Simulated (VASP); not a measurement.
Calculation: PBE GGA, VASP's PBE PAW potentials (set 64) (plane waves; VASP).

The input files of a VASP run:

### INCAR
```
# general
SYSTEM  = MnSb
PREC    = Accurate
ENCUT   = 400   # plane-wave cut-off (eV)
LREAL   = .FALSE.   # projection in real space or not
LASPH   = .TRUE.   # aspherical one-centre terms

# electronic loop
EDIFF   = 1E-6   # SCF stop (eV)
NELM    = 100   # most electronic steps
ALGO    = Normal   # blocked Davidson
LMAXMIX = 4   # l cut-off of mixed one-centre charges

# smearing
ISMEAR  = 1
SIGMA   = 0.1   # width (eV)

# functional
GGA     = PE

# spin
ISPIN   = 2
MAGMOM  = 3.6 3.6 0.0 0.0

# ions
ISIF    = 2   # forces and stress, cell fixed

# output
LWAVE   = .FALSE.
LCHARG  = .FALSE.
LORBIT  = 10
```

File POSCAR:
```
MnSb
1
    2.0650000000    -3.5766850000     0.0000000000
    2.0650000000     3.5766850000     0.0000000000
    0.0000000000     0.0000000000     5.7900000000
Mn Sb
2 2
Direct
  0.0000000000   0.0000000000   0.5000000000
  0.0000000000   0.0000000000   0.0000000000
  0.3333330000   0.6666670000   0.2500000000
  0.6666670000   0.3333330000   0.7500000000
```

**KPOINTS**
```
Automatic mesh
0
G
8 8 5
0 0 0
```

POTCAR, in this order: Mn_pv Sb (PBE.64 set). Program: vasp_std.

The run wrote:

**OUTCAR**
```
 ion  position               nearest neighbor table
   1  0.000  0.000  0.500-   3 2.79   4 2.79   4 2.79   3 2.79   4 2.79   3 2.79   2 2.90   2 2.90
  LATTYP: Found a hexagonal cell.
 ALAT       =     4.1300000713
 C/A-ratio  =     1.4019370218
 Subroutine PRICEL returns:
 Original cell was already a primitive cell.
 Subroutine GETGRP returns: Found 24 space group operations
The static configuration has the point symmetry D_3d.
 The point group associated with its full space group is D_6h.
The dynamic configuration has the point symmetry D_3d.
The overall configuration has the point symmetry D_3d.
 Subroutine INISYM returns: Found 24 space group operations
 Subroutine IBZKPT returns following result:
 Found     30 irreducible k-points:

 Following reciprocal coordinates:
            Coordinates               Weight
  0.000000  0.000000  0.000000      1.000000
  0.125000  0.000000  0.000000      6.000000
  0.250000  0.000000  0.000000      6.000000
  0.375000  0.000000  0.000000      6.000000
  0.500000  0.000000  0.000000      3.000000
  0.125000  0.125000  0.000000      6.000000
  0.250000  0.125000  0.000000     12.000000
  0.375000  0.125000  0.000000     12.000000
  0.250000  0.250000  0.000000      6.000000
  0.375000  0.250000  0.000000      6.000000
  0.000000  0.000000  0.200000      2.000000
  0.125000  0.000000  0.200000     12.000000
  0.250000  0.000000  0.200000     12.000000
  0.375000  0.000000  0.200000     12.000000
  0.500000  0.000000  0.200000      6.000000
  0.125000  0.125000  0.200000     12.000000
  0.250000  0.125000  0.200000     24.000000
  0.375000  0.125000  0.200000     24.000000
  0.250000  0.250000  0.200000     12.000000
  0.375000  0.250000  0.200000     12.000000
  0.000000  0.000000  0.400000      2.000000
  0.125000  0.000000  0.400000     12.000000
...
```

File OSZICAR:
```
       N       E                     dE             d eps       ncg     rms          rms(c)
DAV:   1     0.263877309500E+03    0.26388E+03   -0.16816E+04  3640   0.113E+03
DAV:   2    -0.133465537125E+02   -0.27722E+03   -0.26665E+03  3244   0.337E+02
DAV:   3    -0.278691886461E+02   -0.14523E+02   -0.14102E+02  3686   0.840E+01
DAV:   4    -0.281836295452E+02   -0.31444E+00   -0.31347E+00  3446   0.121E+01
DAV:   5    -0.281898211055E+02   -0.61916E-02   -0.61908E-02  3570   0.201E+00    0.145E+01
DAV:   6    -0.295585919646E+02   -0.13688E+01   -0.31639E+01  3356   0.551E+01    0.206E+01
DAV:   7    -0.262099451403E+02    0.33486E+01   -0.12534E+01  3254   0.387E+01    0.592E+00
DAV:   8    -0.263213274585E+02   -0.11138E+00   -0.71039E-01  3298   0.457E+00    0.272E+00
DAV:   9    -0.263101732764E+02    0.11154E-01   -0.17779E-01  3350   0.348E+00    0.127E+00
DAV:  10    -0.263141476469E+02   -0.39744E-02   -0.16184E-02  3274   0.914E-01    0.754E-01
DAV:  11    -0.263152581522E+02   -0.11105E-02   -0.24763E-03  3572   0.425E-01    0.371E-01
DAV:  12    -0.263155922369E+02   -0.33408E-03   -0.12724E-03  3594   0.298E-01    0.131E-01
DAV:  13    -0.263156216313E+02   -0.29394E-04   -0.13876E-04  3380   0.814E-02    0.805E-02
DAV:  14    -0.263156383365E+02   -0.16705E-04   -0.65333E-05  3366   0.592E-02    0.285E-02
DAV:  15    -0.263156375634E+02    0.77307E-06   -0.29158E-06  3098   0.161E-02
   1 F= -.26315638E+02 E0= -.26315583E+02  d E =-.162327E-03  mag=     6.7047
```

**OUTCAR**
```
------------------------ aborting loop because EDIFF is reached ----------------------------------------
  FORCE on cell =-STRESS in cart. coord.  units (eV):
  Direction    XX          YY          ZZ          XY          YZ          ZX
  --------------------------------------------------------------------------------------
  Total       -1.3651947     -1.3651947     -2.2609214     -0.0000000      0.0000000      0.0000000
  in kB      -25.5738352    -25.5738364    -42.3532500     -0.0000000      0.0000000      0.0000000
  external PRESSURE =     -31.1669739 kB  Pullay stress =       0.0000000 kB
  volume of cell :       85.53
      direct lattice vectors                 reciprocal lattice vectors
     2.065000000 -3.576685000  0.000000000     0.242130751 -0.139794251  0.000000000
     2.065000000  3.576685000  0.000000000     0.242130751  0.139794251  0.000000000
     0.000000000  0.000000000  5.790000000     0.000000000  0.000000000  0.172711572
 POSITION                                       TOTAL-FORCE (eV/Angst)
 -----------------------------------------------------------------------------------
      0.00000      0.00000      2.89500        -0.000000      0.000000      0.000000
      0.00000      0.00000      0.00000        -0.000000      0.000000      0.000000
      2.06500      1.19223      1.44750        -0.000000      0.000000      0.000000
      2.06500     -1.19223      4.34250         0.000000     -0.000000      0.000000
 -----------------------------------------------------------------------------------
    total drift:                                0.000000      0.000000      0.000000
  FREE ENERGIE OF THE ION-ELECTRON SYSTEM (eV)
  ---------------------------------------------------
  free  energy   TOTEN  =       -26.3156375634 eV

  energy  without entropy=      -26.3154752368  energy(sigma->0) =      -26.31558345

 total charge

# of ion       s       p       d       tot
------------------------------------------
    1        0.274   6.211   5.036  11.521
    2        0.274   6.211   5.036  11.521
    3        1.142   1.268   0.041   2.451
    4        1.142   1.268   0.041   2.451
--------------------------------------------------
tot          2.832  14.957  10.154  27.943

 magnetization (x)

# of ion       s       p       d       tot
------------------------------------------
    1        0.038   0.027   3.330   3.394
    2        0.038   0.027   3.330   3.394
    3        0.012  -0.144   0.006  -0.126
    4        0.012  -0.144   0.006  -0.126
--------------------------------------------------
tot          0.098  -0.235   6.672   6.535
```
(Selected blocks of OUTCAR.)

**OUTCAR**
```
 val. band max:        7.7266882866   @ k =   0.0000   0.0000   0.4000

 cond. band min:       7.7585400954   @ k =   0.2500   0.0000   0.4000


 Fermi energy:         7.7470036953

 spin component 1

 k-point     1 :       0.0000    0.0000    0.0000
  band No.  band energies     occupation
      1     -42.2005      1.00000
      2     -42.2005      1.00000
      3     -42.1930      1.00000
      4     -42.1930      1.00000
      5     -41.9699      1.00000
      6     -41.8922      1.00000
      7      -3.8261      1.00000
      8      -0.8400      1.00000
      9       2.0930      1.00000
     10       3.8771      1.00000
     11       3.8771      1.00000
     12       4.5168      1.00000
     13       4.8235      1.00000
     14       4.8235      1.00000
     15       5.1174      1.00000
     16       5.1174      1.00000
     17       5.8572      1.00000
     18       5.8572      1.00000
     19       7.2119      1.00000
     20       8.2806     -0.00000
     21       8.2806     -0.00000
     22      10.0625      0.00000
     23      10.0625      0.00000
     24      10.3688      0.00000
     25      10.8178      0.00000
     26      12.1645      0.00000

 k-point     2 :       0.1250    0.0000    0.0000
  band No.  band energies     occupation
      1     -42.2010      1.00000
      2     -42.2009      1.00000
      3     -42.1936      1.00000
      4     -42.1934      1.00000
      5     -41.9698      1.00000
      6     -41.8923      1.00000
      7      -3.6594      1.00000
      8      -0.8370      1.00000
      9       2.2887      1.00000
     10       3.8853      1.00000
     11       3.9246      1.00000
     12       4.4655      1.00000
     13       4.7380      1.00000
     14       4.7746      1.00000
     15       5.0241      1.00000
     16       5.1561      1.00000
     17       5.8260      1.00000
     18       5.8559      1.00000
     19       7.1340      1.00000
     20       7.1679      1.00000
...
```

The moments were started parallel, and other spin orders were not tried in this run. Unless said otherwise, spin-orbit coupling is left out, though it shifts the bands of the heavy elements here.

The compound is MnSb in the NiAs type structure. The cell was not relaxed at this level.
